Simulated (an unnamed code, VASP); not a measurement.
## Pt (110): VASP beside the unnamed code

Aim: how closely do two programs agree when they are given the same cell, functional and k mesh? The cell is taken from a series of runs on this material, whose earlier steps may have relaxed, scaled, displaced or heated it; both programs get it as it stands. Other levels of theory on this material are compared in a session of their own.

Calculated with the unnamed code; plane waves, with VASP 6.6.1 beside it; LDA.

## 1. Set-up

The cell holds 10 atoms: 10 Pt. Cell: a = 2.772 Å, b = 3.920 Å, c = 28.473 Å, α = 90.0°, β = 90.0°, γ = 90.0°. Vacuum lies along c.

## 2. The unnamed code: single point, LDA

The unnamed code runs on its default PAW (the set named soft_2) files.

A single point takes one fixed geometry, so differences don't come from the geometry; what else differs is listed under the comparison.

Contents of input.yaml:

```yaml
crystal:
  lattice:
    - [2.7718585823, 0.0, 0.0]
    - [0.0, 3.92, 0.0]
    - [0.0, 0.0, 28.4733636201]
  atoms:
    - { symbol: Pt, position: [0.5, 0.5, 0.2809643464] }
    - { symbol: Pt, position: [0.0, 0.0, 0.3296389361] }
    - { symbol: Pt, position: [0.5, 0.5, 0.3783135258] }
    - { symbol: Pt, position: [0.0, 0.0, 0.4269881155] }
    - { symbol: Pt, position: [0.5, 0.5, 0.4756627052] }
    - { symbol: Pt, position: [0.0, 0.0, 0.5243372948] }
    - { symbol: Pt, position: [0.5, 0.5, 0.5730118845] }
    - { symbol: Pt, position: [0.0, 0.0, 0.6216864742] }
    - { symbol: Pt, position: [0.5, 0.5, 0.6703610639] }
    - { symbol: Pt, position: [0.0, 0.0, 0.7190356536] }
hamiltonian:
  xc: lda
kpoints:
  mp_grid: { grid: [12, 10, 1] }
scf:
  occupations: { method: methfessel_paxton, width: 0.1 }
  convergence: { dr2_threshold: 1.0e-09 }
efield:
  axis: 3
  dipole_correction: true
output:
  write_potential: true
  write_density: true
  volumetric_format: npy
```

The run is started by

```
$ dft run input.yaml --threads 2 --pin off --max-ram 4096MiB --backend cpu --events-out ev --progress --plain --runs-dir out
```

Numbers of over 12 decimals in the logs are rounded to 6 here.

The log of the run:

```text
Engine: dft, aarch64-unknown-linux-gnu
Pseudopotentials: kind: paw
Pseudopotential: Pt, paw, valence charge 18, recommended cutoff 420 eV (normal), Pt.paw
Functional definition: SPW92
  exchange = slater_x
  correlation = pw_c
Crystal: 10 atoms, lattice volume = 309.383 Å³
Basis set: ecut = 420 eV, 6047 PW (Γ)
Bands: 108, of which v1, the nominal top of the filled ones, is band 90 counted from 1 (89 counted from 0)
Symmetry: 4 space group operations
k-points: 42 of 120
Non-local potential: Pt, projectors of the file, l = 0: 3, l = 1: 2, l = 2: 2, l = 3: 1
PAW form: soft (Blöchl's): semilocal exchange-correlation on the pseudo side does not see the compensation charge
PAW frozen core: Pt, regenerated for the run's functional, and the local potential with it (the file was generated under x = pbe(κ = 0.804, μ = 0.219515), c = pbe(β = 0.066725))
PAW one-centre angular grid: Pt, 590 points (default); XC on 64 Gauss nodes
Initial density: superposition of atomic densities (neutral atoms: chi_scale 0, normalization atom), corrected by the library's trained network
Initial wavefunctions: pseudopotential atomic-orbital guess
Functional: x = slater, c = lda
SCF iter   1: F=—  HF=-122446.373279 eV  |F-HF|=—  |Δ(HF+E_count)|=         —  Δρ=1.89e-2  dr2=1.83e1  ethr=1.77e-3  p=0.000 e·Å  D=5.29e-14 V/Å  ΔV_dip=-0.00 eV  dr2_dipole=3.96e-7  V_vac-E_F(+/−)=5.17/5.17 eV  ⟨swp⟩=7.6  Hψ=19274  notcnv=0  defer=125
efield: sawtooth ramp at fractional position 0.9500 (placed from the atoms, in the widest stretch of the axis that holds none; the zero of the levels goes with the place), width 0.1000; the density the first Hamiltonian is built on has a dipole p = 0.000 e·Å; the dipole correction subtracts the counter field D = 5.29e-14 V/Å, which shifts the + side's vacuum level by -0.00 eV against the − side's; the planar-averaged density in the ramp window peaks in size at 4.1e-6 e/Å³
preconditioner: auto → LDOS  [metal: Δε(μ)=0.002 eV  Ē_g=7.501 eV  σ=0.100 eV  W_gap=0.02  n_scr=74 (ndim 8)  ℏωp=21.1 eV  f_vac=0.467  D(μ)=22.77/eV (n_scr^D=254)  β→1.0]
SCF iter   2: F=—  HF=-122446.174481 eV  |F-HF|=—  |Δ(HF+E_count)|=   1.99e-1  S|Δr|=    0.00e0  Δρ=8.28e-3  dr2=1.09e0  ethr=1.77e-3  p=0.000 e·Å  D=5.43e-5 V/Å  ΔV_dip=-0.00 eV  dr2_dipole=8.63e-8  V_vac-E_F(+/−)=5.52/5.52 eV  ⟨swp⟩=1.9  Hψ=5399  notcnv=0  defer=271
SCF iter   3: F=—  HF=-122446.164340 eV  |F-HF|=—  |Δ(HF+E_count)|=   1.01e-2  S|Δr|=    0.00e0  Δρ=4.52e-3  dr2=1.97e-1  ethr=6.05e-4  p=-0.000 e·Å  D=-6.89e-5 V/Å  ΔV_dip=0.00 eV  dr2_dipole=9.27e-6  V_vac-E_F(+/−)=5.53/5.53 eV  ⟨swp⟩=2.0  Hψ=4472  notcnv=0  defer=328
SCF iter   4: F=—  HF=-122446.149236 eV  |F-HF|=—  |Δ(HF+E_count)|=   1.51e-2  S|Δr|=    0.00e0  Δρ=1.18e-3  dr2=8.82e-3  ethr=1.09e-4  p=-0.000 e·Å  D=-1.81e-6 V/Å  ΔV_dip=0.00 eV  dr2_dipole=6.70e-7  V_vac-E_F(+/−)=5.61/5.61 eV  ⟨swp⟩=1.7  Hψ=4700  notcnv=0  defer=328
SCF iter   5: F=—  HF=-122446.149030 eV  |F-HF|=—  |Δ(HF+E_count)|=   2.06e-4  S|Δr|=    0.00e0  Δρ=6.32e-4  dr2=3.33e-3  ethr=4.90e-6  p=-0.000 e·Å  D=-5.48e-6 V/Å  ΔV_dip=0.00 eV  dr2_dipole=1.10e-8  V_vac-E_F(+/−)=5.63/5.63 eV  ⟨swp⟩=2.1  Hψ=6364  notcnv=0  defer=328
SCF iter   6: F=—  HF=-122446.148779 eV  |F-HF|=—  |Δ(HF+E_count)|=   2.51e-4  S|Δr|=    0.00e0  Δρ=3.26e-4  dr2=8.16e-4  ethr=1.85e-6  p=-0.000 e·Å  D=-4.80e-7 V/Å  ΔV_dip=0.00 eV  dr2_dipole=2.47e-9  V_vac-E_F(+/−)=5.65/5.65 eV  ⟨swp⟩=1.2  Hψ=4227  notcnv=0  defer=328
SCF iter   7: F=—  HF=-122446.148805 eV  |F-HF|=—  |Δ(HF+E_count)|=   2.61e-5  S|Δr|=    0.00e0  Δρ=1.02e-4  dr2=6.08e-5  ethr=4.53e-7  p=-0.000 e·Å  D=-1.95e-7 V/Å  ΔV_dip=0.00 eV  dr2_dipole=1.67e-8  V_vac-E_F(+/−)=5.66/5.66 eV  ⟨swp⟩=2.0  Hψ=5927  notcnv=0  defer=328
SCF iter   8: F=—  HF=-122446.148792 eV  |F-HF|=—  |Δ(HF+E_count)|=   1.26e-5  S|Δr|=    0.00e0  Δρ=3.93e-5  dr2=8.26e-6  ethr=3.38e-8  p=0.000 e·Å  D=4.02e-7 V/Å  ΔV_dip=-0.00 eV  dr2_dipole=2.07e-9  V_vac-E_F(+/−)=5.66/5.66 eV  ⟨swp⟩=2.3  Hψ=6831  notcnv=0  defer=328
SCF iter   9: F=—  HF=-122446.149290 eV  |F-HF|=—  |Δ(HF+E_count)|=   4.98e-4  S|Δr|=    0.00e0  Δρ=1.97e-5  dr2=2.64e-6  ethr=4.59e-9  p=0.000 e·Å  D=1.15e-7 V/Å  ΔV_dip=-0.00 eV  dr2_dipole=1.27e-10  V_vac-E_F(+/−)=5.66/5.66 eV  ⟨swp⟩=3.0  Hψ=8709  notcnv=0  defer=276
SCF iter  10: F=—  HF=-122446.149290 eV  |F-HF|=—  |Δ(HF+E_count)|=   1.54e-7  S|Δr|=    0.00e0  Δρ=9.40e-6  dr2=5.74e-7  ethr=1.47e-9  p=0.000 e·Å  D=7.22e-8 V/Å  ΔV_dip=-0.00 eV  dr2_dipole=3.60e-11  V_vac-E_F(+/−)=5.66/5.66 eV  ⟨swp⟩=2.1  Hψ=6212  notcnv=0  defer=276
SCF iter  11: F=—  HF=-122446.149290 eV  |F-HF|=—  |Δ(HF+E_count)|=   8.85e-8  S|Δr|=    0.00e0  Δρ=3.84e-6  dr2=1.15e-7  ethr=3.19e-10  p=0.000 e·Å  D=4.77e-8 V/Å  ΔV_dip=-0.00 eV  dr2_dipole=2.77e-11  V_vac-E_F(+/−)=5.66/5.66 eV  ⟨swp⟩=1.4  Hψ=4564  notcnv=0  defer=276
SCF iter  12: F=—  HF=-122446.149290 eV  |F-HF|=—  |Δ(HF+E_count)|=   8.46e-8  S|Δr|=    0.00e0  Δρ=1.08e-6  dr2=9.52e-9  ethr=6.38e-11  p=0.000 e·Å  D=3.82e-8 V/Å  ΔV_dip=-0.00 eV  dr2_dipole=1.36e-11  V_vac-E_F(+/−)=5.66/5.66 eV  ⟨swp⟩=2.1  Hψ=6242  notcnv=0  defer=276
SCF iter  13: F=—  HF=-122446.149290 eV  |F-HF|=—  |Δ(HF+E_count)|=   1.06e-8  S|Δr|=    0.00e0  Δρ=4.99e-7  dr2=2.06e-9  ethr=5.29e-12  p=0.000 e·Å  D=1.98e-8 V/Å  ΔV_dip=-0.00 eV  dr2_dipole=7.40e-13  V_vac-E_F(+/−)=5.66/5.66 eV  ⟨swp⟩=2.1  Hψ=6107  notcnv=0  defer=275
SCF iter  14: F=-122446.149290 eV  HF=-122446.149290 eV  |F-HF|=4.22e-10  |Δ(HF+E_count)|=   2.95e-9  S|Δr|=    0.00e0  Δρ=2.40e-7  dr2=4.15e-10  ethr=1.00e-12  p=0.000 e·Å  D=3.09e-8 V/Å  ΔV_dip=-0.00 eV  dr2_dipole=4.01e-14  V_vac-E_F(+/−)=5.66/5.66 eV  ⟨swp⟩=11.8  Hψ=14036  notcnv=0
SCF 1 converged in 14 iterations: F = -122446.149290 eV  dr2 = 4.15e-10
  greatest PAW one-centre occupation: 1.000 electrons in one spin orbital (limit 2), on the Pt atom at site 7 (counted from 0), in its partial waves of l = 0
WARN: The output density's exchange-correlation potential varies sharply where the density is thin. Do not read a vacuum level from v_tot or v_xc, or from such a field of the output density. On a cell that repeats whose density bears no net charge and no dipole along the vacuum's axis use v_es (v_loc + v_h of the components); under efield.dipole_correction with no amplitude use v_es + v_field, which holds any externa [...]
SCF converged after 14 iterations
Stability not checked: this state was not tested for a lower state beside it, because cold or Methfessel-Paxton smearing, or corrected tetrahedra, fill the levels in a way that the test cannot read (fill_not_monotonic; see scf.lower_state_search)
Free energy (F): -122446.149290 eV
Harris-Foulkes:  -122446.149290 eV  (|F-HF|=4.22e-10)
Internal energy: -122446.147741 eV  (E = F + TS)
E sigma→0 (E₀):  -122446.148903 eV
Entropy (-TS):   -0.001549 eV (-0.155 meV/atom)
Fermi energy:    8.284900 eV
Step filling:    the computed levels leave a gap of 0.0009 eV = 0.0 smearing widths at the electron count; against every level under it full and every level over it empty, smearing changes F+E_penalty+E_count by -2.348 meV and its σ→0 estimate by -1.961 meV
Dipole field:    D = 0.000000 V/Å  (p = 0.000000 e·Å, saw-weighted, corrected)
Work function:   Φ+ = 5.6574 eV   Φ− = 5.6574 eV
Levels:          The Fermi level and band energies are counted from a zero that moves with the ramp; work functions are not
--- Per-component energies (eV) ---
  E_band       = -3967.199335
  E_kinetic    = 6375.583810
  E_local      = -353090.354743  (includes V_loc(G=0)·N_el)
  E_nonlocal   = 2071.502917
  E_hartree    = 173322.173550
  E_xc         = -2597.747832
  E_vxc        = -3019.371805  (∫ρ·V_xc dr)
  E_paw        = -91776.670471  (= ΣΔE_a)
  E_vpaw       = -2948.911240  (= ΣTr[D̂ρ^β])
  E_aug_tail   = 0.001772  (compensation charges beyond the density's cutoff)
  E_efield     = 0.000000  (sawtooth field / dipole correction)
  E_vefield    = 0.000000  (∫n·V_field dr)
  E_ewald      = 143244.724561
  E_core_change = 4.638695  (= ΣΔE_core)
  E_smearing   = -0.001549  (= −TS)
  E_closure    = -0.000000  (closes the sum)
  Σ components = -122446.149290   (vs F -122446.149290, Δ=0.00e0)
--- Band table (eV; the first three rows and the last of 42) ---
  k-point 0: bands = [... 86 lower, 7.6221, 7.7746, 8.0162, 8.2743, 8.2929, 8.3311, 8.3556, 8.6185, ... 14 higher]
  k-point 1: bands = [... 86 lower, 7.6363, 7.9258, 7.9447, 8.1875, 8.2407, 8.3254, 8.3958, 8.6122, ... 14 higher]
  k-point 2: bands = [... 86 lower, 7.6559, 7.7867, 7.9063, 8.0694, 8.3047, 8.3101, 8.4108, 8.5139, ... 14 higher]
  k-point 41: bands = [... 86 lower, 8.4206, 8.4206, 8.6500, 8.6500, 8.9296, 8.9296, 10.6513, 10.6513, ... 14 higher]
```

It took 2.1 min on 2 threads of Arm Neoverse V2, shared host; peak memory 1.6 GiB.

(Part 1 of 2 ends here.)

[Lines on the potential files, build, host, timing and source positions are cut from VASP's logs without a mark.]

[Logs are printed without paths, hosts, clocks, repeated set-up lines and the standing remarks that a program may print on its own settings, such as how far it seeks lower states.]

[Hosts, paths, dates, database ids (printed as entryN), source tags and the programs' standing remarks are cut or masked in the printed files.]

[VASP runs that did not converge can be left out without a line of their own.]
